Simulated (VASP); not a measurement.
All values below come from PBE GGA, VASP's PBE PAW potentials (set 64) (plane waves; VASP 6.6.1).

A VASP calculation is set up with these files.

**INCAR**
```
! general
SYSTEM   =  FeGe
PREC     =  Accurate
ENCUT    =  400
LREAL    =  F
LASPH    =  T

! electronic loop
EDIFF    =  1E-6
NELM     =  100
ALGO     =  Normal
LMAXMIX  =  4

! smearing
ISMEAR   =  0
SIGMA    =  0.05

! functional
GGA      =  PE

! spin
ISPIN    =  2
MAGMOM   =  1.1 2*-1.1 1.1 4*0.0

! ions
ISIF     =  2

! output
LWAVE    =  F
LCHARG   =  F
LORBIT   =  11
```

### KPOINTS
```
Automatic mesh
0
Gamma
8 8 8
0 0 0
```

**POSCAR**
```
FeGe
1
    4.6573487596    -0.0000000000     0.0000000000
    0.0000000000     4.6573487596    -0.0000000000
   -0.0000000000     0.0000000000     4.6573487596
Fe Ge
4 4
Direct
  0.8651403165   0.6348596835   0.3651403165
  0.3651403165   0.8651403165   0.6348596835
  0.1348596835   0.1348596835   0.1348596835
  0.6348596835   0.3651403165   0.8651403165
  0.1582838162   0.3417161838   0.6582838162
  0.6582838162   0.1582838162   0.3417161838
  0.8417161838   0.8417161838   0.8417161838
  0.3417161838   0.6582838162   0.1582838162
```

POTCAR, in this order: Fe Ge_d (PBE.64 set). Program: vasp_std.

Output

### OSZICAR
```
       N       E                     dE             d eps       ncg     rms          rms(c)
DAV:   1     0.902941120238E+03    0.90294E+03   -0.31651E+04 29160   0.393E+03
DAV:   2     0.138741833757E+03   -0.76420E+03   -0.74632E+03 26000   0.908E+02
DAV:   3    -0.414214515215E+02   -0.18016E+03   -0.17232E+03 26272   0.272E+02
DAV:   4    -0.569259939807E+02   -0.15505E+02   -0.15233E+02 33264   0.879E+01
DAV:   5    -0.573507509782E+02   -0.42476E+00   -0.42327E+00 31884   0.176E+01    0.247E+01
DAV:   6    -0.622134339863E+02   -0.48627E+01   -0.13411E+02 33568   0.840E+01    0.295E+01
DAV:   7    -0.516408587593E+02    0.10573E+02   -0.65713E+01 32112   0.629E+01    0.566E+00
DAV:   8    -0.516956503472E+02   -0.54792E-01   -0.36615E+00 28924   0.939E+00    0.281E+00
DAV:   9    -0.516275454563E+02    0.68105E-01   -0.37190E-01 35040   0.505E+00    0.119E+00
DAV:  10    -0.516249481192E+02    0.25973E-02   -0.24219E-02 33596   0.128E+00    0.466E-01
DAV:  11    -0.516245473444E+02    0.40077E-03   -0.91382E-03 41856   0.691E-01    0.243E-01
DAV:  12    -0.516253276990E+02   -0.78035E-03   -0.27751E-03 35604   0.447E-01    0.181E-01
DAV:  13    -0.516266274553E+02   -0.12998E-02   -0.96516E-03 38440   0.708E-01    0.223E-01
DAV:  14    -0.516273775690E+02   -0.75011E-03   -0.66481E-03 35924   0.558E-01    0.167E-01
DAV:  15    -0.516278818401E+02   -0.50427E-03   -0.11661E-02 36432   0.816E-01    0.879E-02
DAV:  16    -0.516280053455E+02   -0.12351E-03   -0.15370E-03 33976   0.261E-01    0.283E-02
DAV:  17    -0.516280335224E+02   -0.28177E-04   -0.14612E-04 23016   0.833E-02    0.118E-02
DAV:  18    -0.516280388270E+02   -0.53046E-05   -0.30749E-05 30380   0.286E-02    0.889E-03
DAV:  19    -0.516280411344E+02   -0.23073E-05   -0.66387E-05 31708   0.554E-02    0.328E-03
DAV:  20    -0.516280414952E+02   -0.36085E-06   -0.55375E-06 21608   0.225E-02
   1 F= -.51628041E+02 E0= -.51626363E+02  d E =-.335665E-02  mag=    -0.0000
```

**OUTCAR**
```
------------------------ aborting loop because EDIFF is reached ----------------------------------------
  FORCE on cell =-STRESS in cart. coord.  units (eV):
  Direction    XX          YY          ZZ          XY          YZ          ZX
  --------------------------------------------------------------------------------------
  Total       -0.4577401     -0.6710575     -1.1306460      0.0000000      0.0000000      0.0000000
  in kB       -7.2596097    -10.6427544    -17.9316790      0.0000000      0.0000000      0.0000000
  external PRESSURE =     -11.9446811 kB  Pullay stress =       0.0000000 kB
  volume of cell :      101.02
      direct lattice vectors                 reciprocal lattice vectors
     4.657348760  0.000000000  0.000000000     0.214714433  0.000000000  0.000000000
     0.000000000  4.657348760  0.000000000     0.000000000  0.214714433  0.000000000
     0.000000000  0.000000000  4.657348760     0.000000000  0.000000000  0.214714433
 POSITION                                       TOTAL-FORCE (eV/Angst)
 -----------------------------------------------------------------------------------
      4.02926      2.95676      1.70059        -0.031917     -0.147735      0.055961
      1.70059      4.02926      2.95676        -0.031917      0.147735     -0.055961
      0.62809      0.62809      0.62809         0.031917     -0.147735     -0.055961
      2.95676      1.70059      4.02926         0.031917      0.147735      0.055961
      0.73718      1.59149      3.06586         0.192430     -0.159316      0.182849
      3.06586      0.73718      1.59149         0.192430      0.159316     -0.182849
      3.92017      3.92017      3.92017        -0.192430     -0.159316     -0.182849
      1.59149      3.06586      0.73718        -0.192430      0.159316      0.182849
 -----------------------------------------------------------------------------------
    total drift:                               -0.000005      0.000003     -0.000000
  FREE ENERGIE OF THE ION-ELECTRON SYSTEM (eV)
  ---------------------------------------------------
  free  energy   TOTEN  =       -51.6280414952 eV

  energy  without entropy=      -51.6246848459  energy(sigma->0) =      -51.62636317

 total charge

# of ion       s       p       d       tot
------------------------------------------
    1        0.380   0.506   6.477   7.362
    2        0.380   0.506   6.477   7.362
    3        0.380   0.506   6.477   7.362
    4        0.380   0.506   6.477   7.362
    5        1.115   1.245  10.124  12.485
    6        1.115   1.245  10.124  12.485
    7        1.115   1.245  10.124  12.485
    8        1.115   1.245  10.124  12.485
--------------------------------------------------
tot          5.980   7.004  66.403  79.388

 magnetization (x)

# of ion       s       p       d       tot
------------------------------------------
    1        0.006   0.008   0.724   0.739
    2       -0.006  -0.008  -0.724  -0.739
    3       -0.006  -0.008  -0.724  -0.739
    4        0.006   0.008   0.724   0.739
    5       -0.002   0.007  -0.001   0.004
    6        0.002  -0.007   0.001  -0.004
    7        0.002  -0.007   0.001  -0.004
    8       -0.002   0.007  -0.001   0.004
--------------------------------------------------
tot          0.000   0.000   0.000   0.000
```
(Selected blocks of OUTCAR.)

The compound is FeGe in the B20 structure. The cell was relaxed first, but not in the antiferromagnetic order run here, so forces and an uneven stress remain. This order is a trial one: real B20 FeGe is a long-period helimagnet, locally almost ferromagnetic.
